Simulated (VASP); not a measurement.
# AgBiBr2 (P1) in VASP: single point with PBE

Aim: the single point of AgBiBr2 with PBE.

All numbers are computed with VASP 6.6.1; they aren't measurements. Logs are shortened: lines on timing, memory, paths and dates and some standing lists are left out, and cuts for length are marked.

## Step 1: The structure

The typed cell holds 8 atoms: a = 6.640 Å, b = 6.640 Å, c = 6.639 Å, α = 107.27°, β = 107.25°, γ = 114.00°.

The cell was built by a generator and needn't be a form met in nature.

## Step 2: Single point, PBE

The input, INCAR:

```
SYSTEM = AgBiBr2
PREC = Accurate
ENCUT = 520
EDIFF = 1E-6
ISMEAR = -1
SIGMA = 0.1
LREAL = .False.
LASPH = .True.
NELM = 100
ALGO = Fast
ISIF = 2
LWAVE = .False.
LCHARG = .False.
GGA = PE
NBANDS = 50
```

The input, KPOINTS:

```
Automatic mesh
0
Gamma
  4 4 3
  0.5 0.5 0
```

The input, POSCAR:

```
AgBiBr2
1.0
   -3.9372196800      3.9378662000      3.6161826200
    3.9370128300     -3.9380270900      3.6161316500
    3.9368939200      3.9377013200     -3.6163574900
Br Bi Ag
4 2 2
Direct
    0.6805520000      0.1811260000      0.8568940000
    0.1815200000      0.3147970000      0.5088660000
    0.3167820000      0.8190430000      0.1383850000
    0.8042910000      0.6805470000      0.5033070000
    0.2531090000      0.2524570000      0.0056620000
    0.7624990000      0.7563530000      0.9895500000
    0.2494560000      0.7456630000      0.5021020000
    0.7537450000      0.2527880000      0.5057850000
```

Potentials or basis: VASP PAW PBE potentials, release 64 (Br, Bi_d, Ag).

Run with:

```sh
cat potpaw_PBE.64/Br/POTCAR potpaw_PBE.64/Bi_d/POTCAR potpaw_PBE.64/Ag/POTCAR > POTCAR
mpirun -np 1 vasp_std > vasp.out
```

OUTCAR:

```text
SYSTEM = AgBiBr2
   PREC = Accurate
   ENCUT = 520
   EDIFF = 1E-6
   ISMEAR = -1
   LREAL = .False.
   LASPH = .True.
   NELM = 100
   ISIF = 2
   GGA = PE

 ion  position               nearest neighbor table
   1  0.681  0.181  0.857-   8 2.65   7 2.71
   2  0.182  0.315  0.509-   8 2.69   7 2.73
   3  0.317  0.819  0.138-   7 2.73   8 2.74   6 3.32
   4  0.804  0.681  0.503-   8 2.73   7 2.81   6 3.23   5 3.34
   5  0.253  0.252  0.006-   4 3.34   6 3.51   6 3.72
   6  0.762  0.756  0.990-   4 3.23   3 3.32   5 3.51   5 3.72
   7  0.249  0.746  0.502-   1 2.71   2 2.73   3 2.73   4 2.81   8 3.59
   8  0.754  0.253  0.506-   1 2.65   2 2.69   4 2.73   3 2.74   7 3.59

  LATTYP: Found a triclinic cell.
 ALAT       =     6.6394779101
 B/A-ratio  =     2.4806133947
 C/A-ratio  =     1.1859225780
 COS(alpha) =     0.0000107449
 COS(beta)  =     0.5929434177
 COS(gamma) =     0.7619714764

  Lattice vectors:

 A1 = (  -3.9368939200,  -3.9377013200,   3.6163574900)
 A2 = (  -0.0000879400,  -7.8758893000,  14.4648034100)
 A3 = (  -7.8739067500,   0.0003257700,   0.0002258400)

Analysis of symmetry for initial positions (statically):
=====================================================================
 Subroutine PRICEL returns:
 Original cell was already a primitive cell.

 Routine SETGRP: Setting up the symmetry group for a
 triclinic supercell.

 Subroutine GETGRP returns: Found  1 space group operations
 (whereof  1 operations were pure point group operations)
 out of a pool of  2 trial point group operations.

The static configuration has the point symmetry C_1 .

Analysis of symmetry for dynamics (positions and initial velocities):
=====================================================================
 Subroutine PRICEL returns:
 Original cell was already a primitive cell.

 Routine SETGRP: Setting up the symmetry group for a
 triclinic supercell.

 Subroutine GETGRP returns: Found  1 space group operations
 (whereof  1 operations were pure point group operations)
 out of a pool of  2 trial point group operations.

The dynamic configuration has the point symmetry C_1 .

 Subroutine INISYM returns: Found  1 space group operations
 (whereof  1 operations are pure point group operations),
 and found     1 'primitive' translations

----------------------------------------------------------------------------------------

                                     Primitive cell

  volume of cell :     224.2433

  direct lattice vectors                    reciprocal lattice vectors
    -3.937219680  3.937866200  3.616182620     0.000009219  0.126978047  0.138271153
     3.937012830 -3.938027090  3.616131650     0.127005724  0.000008324  0.138271960
     3.936893920  3.937701320 -3.616357490     0.127007012  0.126980230  0.000006457

  length of vectors
     6.639673618  6.639618626  6.639477910     0.187729423  0.187748739  0.179596102

  position of ions in fractional coordinates (direct lattice)
     0.680552000  0.181126000  0.856894000
     0.181520000  0.314797000  0.508866000
     0.316782000  0.819043000  0.138385000
     0.804291000  0.680547000  0.503307000
     0.253109000  0.252457000  0.005662000
     0.762499000  0.756353000  0.989550000
     0.249456000  0.745663000  0.502102000
     0.753745000  0.252788000  0.505785000

  ion indices of the primitive-cell ions
   primitive index   ion index
                 1           1
                 2           2
                 3           3
                 4           4
                 5           5
                 6           6
                 7           7
                 8           8

----------------------------------------------------------------------------------------

 KPOINTS: Automatic mesh

Automatic generation of k-mesh.
 Grid dimensions read from file:
 generate k-points for:    4    4    3

 Generating k-lattice:

  Cartesian coordinates                     Fractional coordinates (reciprocal lattice)
     0.000002305  0.031744512  0.034567788     0.250000000 -0.000000000  0.000000000
     0.031751431  0.000002081  0.034567990     0.000000000  0.250000000  0.000000000
     0.042335671  0.042326743  0.000002152    -0.000000000  0.000000000  0.333333333

  Length of vectors
     0.046932356  0.046937185  0.059865367

  Shift w.r.t. Gamma in fractional coordinates (k-lattice)
     0.500000000  0.500000000  0.000000000

 Subroutine IBZKPT returns following result:
 ===========================================

 Found     24 irreducible k-points:

 Following reciprocal coordinates:
            Coordinates               Weight
  0.125000  0.125000  0.000000      2.000000
  0.375000  0.125000 -0.000000      2.000000
 -0.375000  0.125000  0.000000      2.000000
 -0.125000  0.125000  0.000000      2.000000
  0.125000  0.375000  0.000000      2.000000
  0.375000  0.375000 -0.000000      2.000000
[... 16 lines left out ...]
 -0.375000 -0.125000  0.333333      2.000000
 -0.125000 -0.125000  0.333333      2.000000
   k-points           NKPTS =     24   k-points in BZ     NKDIM =     24   number of bands    NBANDS=     50
   number of dos      NEDOS =    301   number of ions     NIONS =      8
   total plane-waves  NPLWV = 125000
   dimension x,y,z NGX =    50 NGY =   50 NGZ =   50
   dimension x,y,z NGXF=   100 NGYF=  100 NGZF=  100
   ions per type =               4   2   2
   NGX,Y,Z   is equivalent  to a cutoff of  12.52, 12.52, 12.52 a.u.
   NGXF,Y,Z  is equivalent  to a cutoff of  25.04, 25.04, 25.04 a.u.
 SYSTEM =  AgBiBr2
   PREC   = accura    normal or accurate (medium, high low for compatibility)
   ISTART =      0    job   : 0-new  1-cont  2-samecut
   ICHARG =      2    charge: 1-file 2-atom 10-const
   ISPIN  =      1    spin polarized calculation?
   LNONCOLLINEAR =      F non collinear calculations
   LSORBIT =      F    spin-orbit coupling
   LASPH  =      T    aspherical Exc in radial PAW
   ENCUT  =  520.0 eV  38.22 Ry    6.18 a.u.  12.35 12.35 12.35*2*pi/ulx,y,z
   NELM   =    100;   NELMIN=  2; NELMDL= -5     # of ELM steps
   EDIFF  = 0.1E-05   stopping-criterion for ELM
   LREAL  =      F    real-space projection
   EDIFFG = 0.1E-04   stopping-criterion for IOM
   NSW    =      0    number of steps for IOM
   IBRION =     -1    ionic relax: 0-MD 1-quasi-New 2-CG
   NFREE  =      0    steps in history (QN), initial steepest desc. (CG)
   ISIF   =      2    stress and relaxation
   ISYM   =      2    0-nonsym 1-usesym 2-fastsym
   POTIM  = 0.5000    time-step for ionic-motion
   TEBEG  =    0.0;   TEEND  =   0.0 temperature during run
   PSTRESS=    0.0 pullay stress
   NELECT =      80.0000    total number of electrons
   NUPDOWN=      -1.0000    fix difference up-down
   EMIN   =  10.00;   EMAX   =-10.00  energy-range for DOS
   EFERMI =   0.00;   METHOD = LEGACY
   ISMEAR =    -1;   SIGMA  =   0.10  broadening in eV -4-tet -1-fermi 0-gaus
   EFERMI_NEDOS =   21; number of points for ismear=-14 and -15
   IALGO  =     68    algorithm
   IMIX   =      4    mixing-type and parameters
     AMIX     =   0.40;   BMIX     =  1.00
     AMIX_MAG =   1.60;   BMIX_MAG =  1.00
  volume/ion in A,a.u.               =      28.03       189.16
  Fermi-wavevector in a.u.,A,eV,Ry     =   1.161088  2.194138 18.342349  1.348125
  Thomas-Fermi vector in A             =   2.297663
   LORBIT       =      0    0 simple, 1 ext, 2 COOP (PROOUT), +10 PAW based schemes
   GGA     = PE    functional components
   LHFCALC =     F    Hartree Fock is set to
   AEXX    =    0.0000 exact exchange contribution
   IVDW    =     0    specifies the selected vdW correction
   LEPSILON=     F    determine dielectric tensor
   LRPA    =     F    only Hartree local field effects (RPA)
 non-spin polarized calculation
 RMM-DIIS sequential band-by-band and
  energy-cutoff  :      520.00
  volume of cell :      224.24
 maximum number of plane-waves:      6059
 NGX is ok and might be reduce to    50
   NGX = 25   NGY = 25   NGZ = 25

 number of electron      79.9999998 magnetization

 Free energy of the ion-electron system (eV)
  ---------------------------------------------------
  ext. energy  EPLUGINS =         0.00000000
  ---------------------------------------------------
  free energy    TOTEN  =       -20.48541098 eV

  energy without entropy =      -20.31424528  energy(sigma->0) =      -20.39982813

 E-fermi :   4.8074     XC(G=0):  -9.4840

 val. band max:        4.7996132686   @ k =   0.3750   0.3750  -0.0000
 cond. band min:       4.8204384325   @ k =  -0.1250  -0.3750   0.3333
 fundamental gap:      0.0208251639
 Fermi energy:         4.8074163136

 k-point     1 :       0.1250    0.1250    0.0000
  band No.  band energies     occupation
      1     -18.6413      2.00000
      2     -18.6405      2.00000
      3     -18.6143      2.00000
      4     -18.6127      2.00000
      5     -18.5530      2.00000
      6     -18.5405      2.00000
[... 42 lines left out ...]
     49      11.0372      0.00000
     50      11.5038      0.00000

 k-point     2 :       0.3750    0.1250   -0.0000
  band No.  band energies     occupation
      1     -18.6410      2.00000
      2     -18.6404      2.00000
      3     -18.6143      2.00000
      4     -18.6127      2.00000
      5     -18.5485      2.00000
      6     -18.5345      2.00000
[... 42 lines left out ...]
     49      10.0471      0.00000
     50      10.3659      0.00000

 k-point     3 :      -0.3750    0.1250    0.0000
  band No.  band energies     occupation
      1     -18.6412      2.00000
      2     -18.6405      2.00000
      3     -18.6143      2.00000
      4     -18.6126      2.00000
      5     -18.5530      2.00000
      6     -18.5401      2.00000
[... 1102 lines left out ...]
     49      10.4405      0.00000
     50      10.6414      0.00000

 k-point    24 :      -0.1250   -0.1250    0.3333
  band No.  band energies     occupation
      1     -18.6412      2.00000
      2     -18.6405      2.00000
      3     -18.6143      2.00000
      4     -18.6127      2.00000
      5     -18.5528      2.00000
      6     -18.5405      2.00000
[... 42 lines left out ...]
     49      10.7835      0.00000
     50      11.3379      0.00000

------------------------ aborting loop because EDIFF is reached ----------------------------------------

  FORCE on cell =-STRESS in cart. coord.  units (eV):
  Direction    XX          YY          ZZ          XY          YZ          ZX
  --------------------------------------------------------------------------------------
  -------------------------------------------------------------------------------------
  Total        2.3635729      2.5452323     -2.1714133      0.1482890     -0.3359660     -0.2391193
  in kB       16.8872979     18.1852215    -15.5143527      1.0594980     -2.4004162     -1.7084638
  external PRESSURE =       6.5193889 kB  Pullay stress =       0.0000000 kB

 VOLUME and BASIS-vectors are now :
 -----------------------------------------------------------------------------
  energy-cutoff  :      520.00
  volume of cell :      224.24
      direct lattice vectors                 reciprocal lattice vectors
    -3.937219680  3.937866200  3.616182620     0.000009219  0.126978047  0.138271153
     3.937012830 -3.938027090  3.616131650     0.127005724  0.000008324  0.138271960
     3.936893920  3.937701320 -3.616357490     0.127007012  0.126980230  0.000006457

 POSITION                                       TOTAL-FORCE (eV/Angst)
 -----------------------------------------------------------------------------------
      1.40711      5.34084      0.01714         0.273900      0.203347     -0.122715
      2.52803      1.47888     -0.04548        -0.072845      0.066044      0.011646
      2.52215     -1.43305      3.60686        -0.175780     -0.060040      0.000411
      1.49412      2.46905      3.54927        -0.122292     -0.071596      0.081534
      0.01967      0.02482      1.80773        -0.020296      0.024726     -0.202283
      3.87140      3.92063      1.91384         0.175366      0.004372      0.284936
      3.93024      0.02301      1.78271         0.022736     -0.058070     -0.127562
      0.01879      3.96429      1.81069        -0.080789     -0.108782      0.074033
 -----------------------------------------------------------------------------------
    total drift:                                0.000002     -0.000897      0.000088

  FREE ENERGIE OF THE ION-ELECTRON SYSTEM (eV)
  ---------------------------------------------------
  free  energy   TOTEN  =       -20.4854109778 eV

  energy  without entropy=      -20.3142452769  energy(sigma->0) =      -20.39982813
```

It took 4.3 min on 1 thread of Intel Xeon Platinum 8488C (Sapphire Rapids), shared host; peak memory 0.49 GiB.

Results:

```
Free energy            : -20.4854 eV
Pressure               : 0.7 GPa
Largest force          : 0.363 eV/Å
Band gap on the k mesh : none (metal or under the smearing width)
```

Forces on the atoms (eV/Å):
```
Br   0.274  0.203 -0.123
Br  -0.073  0.066  0.012
Br  -0.176 -0.060  0.000
Br  -0.122 -0.072  0.082
Bi  -0.020  0.025 -0.202
Bi   0.175  0.004  0.285
Ag   0.023 -0.058 -0.128
Ag  -0.081 -0.109  0.074
```

Stress tensor (GPa, compression positive):
```
 1.69  0.11 -0.17
 0.11  1.82 -0.24
-0.17 -0.24 -1.55
```

Caveat: the k mesh is coarse (spacing up to 0.38 Å⁻¹), so the values aren't converged; spin-orbit coupling is left out, which moves the levels of the heavy elements.
